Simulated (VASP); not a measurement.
All values below come from PBE GGA, VASP's PBE PAW potentials (set 64) (plane waves; VASP).

Input for VASP

File KPOINTS:
```
Automatic mesh
0
Gamma
12 12 9
0 0 0
```

POSCAR:
```
FePt
1
    2.6870800000     0.0000000000     0.0000000000
    0.0000000000     2.6870800000     0.0000000000
    0.0000000000     0.0000000000     3.6813000000
Fe Pt
1 1
Direct
  0.0000000000   0.0000000000   0.0000000000
  0.5000000000   0.5000000000   0.5000000000
```

### INCAR
```
SYSTEM = FePt
PREC = Accurate
ENCUT = 300
EDIFF = 1E-6
NELM = 100
ALGO = Normal
LREAL = .FALSE.
LASPH = .TRUE.
ISMEAR = 0
SIGMA = 0.1
GGA = PE
LMAXMIX = 6
LWAVE = .FALSE.
LCHARG = .FALSE.
ISIF = 3
ISPIN = 2
LORBIT = 11
IBRION = 2
NSW = 50
EDIFFG = -0.01
```

POTCAR, in this order: Fe Pt (PBE.64 set). Program: vasp_std. The INCAR's line for the spin-polarised start is left out here.

Output of the run:

File OUTCAR:
```
 ion  position               nearest neighbor table
   1  0.000  0.000  0.000-   2 2.65   2 2.65   2 2.65   2 2.65   2 2.65   2 2.65   2 2.65   2 2.65
  LATTYP: Found a simple tetragonal cell.
 ALAT       =     2.6870800000
 C/A-ratio  =     1.3700001489
 Subroutine PRICEL returns:
 Original cell was already a primitive cell.
 Subroutine GETGRP returns: Found 16 space group operations
The static configuration has the point symmetry D_4h.
The dynamic configuration has the point symmetry D_4h.
The overall configuration has the point symmetry D_4h.
 Subroutine INISYM returns: Found 16 space group operations
 Subroutine IBZKPT returns following result:
 Found    140 irreducible k-points:

 Following reciprocal coordinates:
            Coordinates               Weight
  0.000000  0.000000  0.000000      1.000000
  0.083333  0.000000  0.000000      4.000000
  0.166667  0.000000  0.000000      4.000000
  0.250000  0.000000  0.000000      4.000000
  0.333333  0.000000  0.000000      4.000000
  0.416667  0.000000  0.000000      4.000000
  0.500000  0.000000  0.000000      2.000000
  0.083333  0.083333  0.000000      4.000000
...
```

### OSZICAR
```
       N       E                     dE             d eps       ncg     rms          rms(c)
DAV:   1     0.562641357529E+02    0.56264E+02   -0.64052E+03  9760   0.810E+02
DAV:   2    -0.145135514978E+02   -0.70778E+02   -0.63237E+02  9304   0.188E+02
DAV:   3    -0.159288775271E+02   -0.14153E+01   -0.14028E+01 11744   0.315E+01
DAV:   4    -0.159433966288E+02   -0.14519E-01   -0.14508E-01 10288   0.283E+00
DAV:   5    -0.159438133022E+02   -0.41667E-03   -0.41667E-03 11960   0.510E-01    0.182E+01
DAV:   6    -0.171798717141E+02   -0.12361E+01   -0.12856E+01  9960   0.723E+01    0.230E+01
DAV:   7    -0.149014652253E+02    0.22784E+01   -0.81921E+00 11440   0.681E+01    0.847E+00
DAV:   8    -0.148244858248E+02    0.76979E-01   -0.42834E-01 10728   0.933E+00    0.402E+00
DAV:   9    -0.147847637444E+02    0.39722E-01   -0.47450E-02 13024   0.406E+00    0.207E+00
DAV:  10    -0.147682003090E+02    0.16563E-01   -0.33210E-02 12736   0.376E+00    0.505E-01
DAV:  11    -0.147682302292E+02   -0.29920E-04   -0.26465E-03 10768   0.636E-01    0.231E-01
DAV:  12    -0.147682712390E+02   -0.41010E-04   -0.18504E-04 10672   0.161E-01    0.795E-02
DAV:  13    -0.147682623042E+02    0.89347E-05   -0.22919E-05 11880   0.766E-02    0.335E-02
DAV:  14    -0.147682590458E+02    0.32584E-05   -0.62172E-06 10816   0.571E-02    0.112E-02
DAV:  15    -0.147682584103E+02    0.63549E-06   -0.47432E-07  5104   0.816E-03
   1 F= -.14768258E+02 E0= -.14764719E+02  d E =-.147683E+02  mag=     3.2134
       N       E                     dE             d eps       ncg     rms          rms(c)
DAV:   1    -0.178975837482E+02   -0.31293E+01   -0.50827E+01  9040   0.894E+01    0.137E+01
DAV:   2    -0.147179022159E+02    0.31797E+01   -0.80275E+00  9800   0.330E+01    0.867E+00
DAV:   3    -0.147622561991E+02   -0.44354E-01   -0.41236E-01 11032   0.118E+01    0.632E+00
DAV:   4    -0.147214499948E+02    0.40806E-01   -0.28378E-01 11592   0.130E+01    0.321E+00
DAV:   5    -0.146995047021E+02    0.21945E-01   -0.13457E-01 10872   0.794E+00    0.234E+00
DAV:   6    -0.146907975860E+02    0.87071E-02   -0.19250E-02 12824   0.247E+00    0.280E-01
DAV:   7    -0.146911722176E+02   -0.37463E-03   -0.11769E-03  9816   0.292E-01    0.154E-01
DAV:   8    -0.146912455457E+02   -0.73328E-04   -0.91090E-05 10824   0.922E-02    0.669E-02
DAV:   9    -0.146912500690E+02   -0.45233E-05   -0.34287E-05 10808   0.107E-01    0.131E-02
DAV:  10    -0.146912510602E+02   -0.99116E-06   -0.34845E-06 10280   0.167E-02
   2 F= -.14691251E+02 E0= -.14686850E+02  d E =0.770074E-01  mag=     3.4295
       N       E                     dE             d eps       ncg     rms          rms(c)
DAV:   1    -0.160470134989E+02   -0.13558E+01   -0.19281E+01  9128   0.536E+01    0.880E+00
DAV:   2    -0.148202476759E+02    0.12268E+01   -0.27696E+00 10096   0.184E+01    0.472E+00
DAV:   3    -0.148350743530E+02   -0.14827E-01   -0.14184E-01 11792   0.769E+00    0.224E+00
DAV:   4    -0.148304423028E+02    0.46321E-02   -0.12839E-01 11328   0.857E+00    0.194E+00
DAV:   5    -0.148165519909E+02    0.13890E-01   -0.18732E-02 11448   0.312E+00    0.728E-01
DAV:   6    -0.148143643458E+02    0.21876E-02   -0.78925E-03 12456   0.115E+00    0.187E-01
DAV:   7    -0.148143595918E+02    0.47540E-05   -0.81704E-04 12320   0.521E-01    0.870E-02
DAV:   8    -0.148144030864E+02   -0.43495E-04   -0.30377E-05 10480   0.454E-02    0.560E-02
DAV:   9    -0.148144239949E+02   -0.20908E-04   -0.15065E-05 11152   0.451E-02    0.126E-02
DAV:  10    -0.148144231972E+02    0.79769E-06   -0.37515E-06  9784   0.394E-02
   3 F= -.14814423E+02 E0= -.14810370E+02  d E =-.461648E-01  mag=     3.2987
       N       E                     dE             d eps       ncg     rms          rms(c)
DAV:   1    -0.148146209523E+02   -0.19696E-03   -0.27889E-03  9160   0.668E-01    0.991E-02
DAV:   2    -0.148144469135E+02    0.17404E-03   -0.39324E-04 10112   0.228E-01    0.582E-02
DAV:   3    -0.148144476955E+02   -0.78200E-06   -0.77511E-06 11032   0.422E-02
   4 F= -.14814448E+02 E0= -.14810399E+02  d E =-.461893E-01  mag=     3.2971
       N       E                     dE             d eps       ncg     rms          rms(c)
DAV:   1    -0.148146148898E+02   -0.16798E-03   -0.88680E-03 10160   0.714E-01    0.891E-02
DAV:   2    -0.148145967635E+02    0.18126E-04   -0.53797E-04 11480   0.513E-01    0.127E-01
DAV:   3    -0.148144952086E+02    0.10155E-03   -0.30171E-04 11200   0.421E-01    0.436E-02
DAV:   4    -0.148144743331E+02    0.20876E-04   -0.33625E-05 11024   0.535E-02    0.174E-02
DAV:   5    -0.148144735861E+02    0.74695E-06   -0.27480E-06  9672   0.288E-02
   5 F= -.14814474E+02 E0= -.14810428E+02  d E =-.258906E-04  mag=     3.2941
       N       E                     dE             d eps       ncg     rms          rms(c)
DAV:   1    -0.148147334500E+02   -0.25912E-03   -0.15213E-02 10144   0.929E-01    0.110E-01
DAV:   2    -0.148146849055E+02    0.48545E-04   -0.80174E-04 11568   0.617E-01    0.157E-01
DAV:   3    -0.148145341187E+02    0.15079E-03   -0.45102E-04 11176   0.514E-01    0.556E-02
DAV:   4    -0.148144976390E+02    0.36480E-04   -0.56110E-05 11184   0.719E-02    0.224E-02
DAV:   5    -0.148144965805E+02    0.10585E-05   -0.46855E-06 11256   0.364E-02    0.738E-03
DAV:   6    -0.148144962624E+02    0.31804E-06   -0.33180E-07  4680   0.563E-03
   6 F= -.14814496E+02 E0= -.14810458E+02  d E =-.485669E-04  mag=     3.2902
```

OUTCAR:
```
------------------------ aborting loop because EDIFF is reached ----------------------------------------
  FORCE on cell =-STRESS in cart. coord.  units (eV):
  Direction    XX          YY          ZZ          XY          YZ          ZX
  --------------------------------------------------------------------------------------
  Total        0.0003424      0.0003424     -0.0089749      0.0000000      0.0000000      0.0000000
  in kB        0.0196433      0.0196433     -0.5148771      0.0000000      0.0000000      0.0000000
  external PRESSURE =      -0.1585302 kB  Pullay stress =       0.0000000 kB
  volume of cell :       27.93
      direct lattice vectors                 reciprocal lattice vectors
     2.726947753 -0.000000000  0.000000000     0.366710363  0.000000000  0.000000000
     0.000000000  2.726947753  0.000000000    -0.000000000  0.366710363  0.000000000
    -0.000000000 -0.000000000  3.755633928    -0.000000000  0.000000000  0.266266633
 POSITION                                       TOTAL-FORCE (eV/Angst)
 -----------------------------------------------------------------------------------
     -0.00000     -0.00000      0.00000         0.000000      0.000000      0.000000
      1.36347      1.36347      1.87782        -0.000000     -0.000000      0.000000
 -----------------------------------------------------------------------------------
    total drift:                                0.000000      0.000000      0.000000
  FREE ENERGIE OF THE ION-ELECTRON SYSTEM (eV)
  ---------------------------------------------------
  free  energy   TOTEN  =       -14.8144962624 eV

  energy  without entropy=      -14.8064188264  energy(sigma->0) =      -14.81045754

 total charge

# of ion       s       p       d       tot
------------------------------------------
    1        0.406   0.442   6.106   6.954
    2        0.710   0.653   8.037   9.400
--------------------------------------------------
tot          1.116   1.096  14.142  16.354

 magnetization (x)

# of ion       s       p       d       tot
------------------------------------------
    1        0.005  -0.008   2.946   2.943
    2       -0.026  -0.067   0.421   0.328
--------------------------------------------------
tot         -0.021  -0.076   3.367   3.271

 reached required accuracy - stopping structural energy minimisation
```
(Selected blocks of OUTCAR.)

File CONTCAR:
```
FePt
   1.00000000000000
     2.7269477534889024   -0.0000000000000000    0.0000000000000000
     0.0000000000000000    2.7269477534889024    0.0000000000000000
    -0.0000000000000000   -0.0000000000000000    3.7556339283112461
  Fe              Pt
     1     1
Direct
     0.0000000000000000    0.0000000000000000    0.0000000000000000
     0.5000000000000000    0.5000000000000000    0.5000000000000000
```

OUTCAR:
```
 val. band max:        8.5066171280   @ k =   0.1667   0.0833   0.0000

 cond. band min:       8.5223680433   @ k =   0.3333   0.1667   0.4444


 Fermi energy:         8.5166218919

 spin component 1

 k-point     1 :       0.0000    0.0000    0.0000
  band No.  band energies     occupation
      1      -0.9615      1.00000
      2       2.2713      1.00000
      3       2.4556      1.00000
      4       5.1399      1.00000
      5       5.1399      1.00000
      6       5.5985      1.00000
      7       6.4275      1.00000
      8       6.5690      1.00000
      9       8.0169      1.00000
     10       8.1105      1.00000
     11       8.1105      1.00000
     12      10.6944      0.00000
     13      18.0027      0.00000
     14      20.2270      0.00000
     15      20.2270      0.00000
     16      25.7099      0.00000

 k-point     2 :       0.0833    0.0000    0.0000
  band No.  band energies     occupation
      1      -0.7815      1.00000
      2       2.3709      1.00000
      3       2.5741      1.00000
      4       5.0670      1.00000
      5       5.1901      1.00000
      6       5.6463      1.00000
      7       6.3858      1.00000
      8       6.5691      1.00000
      9       7.5684      1.00000
     10       7.8566      1.00000
     11       8.0655      1.00000
     12      11.4050      0.00000
     13      17.8586      0.00000
     14      19.3331      0.00000
     15      20.5576      0.00000
     16      25.8696      0.00000

 k-point     3 :       0.1667    0.0000    0.0000
  band No.  band energies     occupation
      1      -0.2685      1.00000
      2       2.6009      1.00000
      3       2.9633      1.00000
      4       4.8586      1.00000
      5       5.3369      1.00000
      6       5.7399      1.00000
      7       6.2743      1.00000
      8       6.6181      1.00000
      9       6.6723      1.00000
     10       7.4477      1.00000
     11       7.9326      1.00000
...
```

At this cut-off the stress carries a Pulay error, which pulls relaxed volumes low. Energy and stress use the plane-wave basis of the starting cell. The run has a spin-polarised start. Unless said otherwise, spin-orbit coupling is left out, though it shifts the bands of the heavy elements here.

The structure comes from a computed database's FePt entry; how it stands against other phases isn't given here. This run relaxes it. Symmetry was kept, so distortions that lower it aren't found. The run is one of a series of settings (EDIFFG = -0.01, IBRION = 2, ISIF = 3, NSW = 50 against the base run), some of them coarse on purpose.
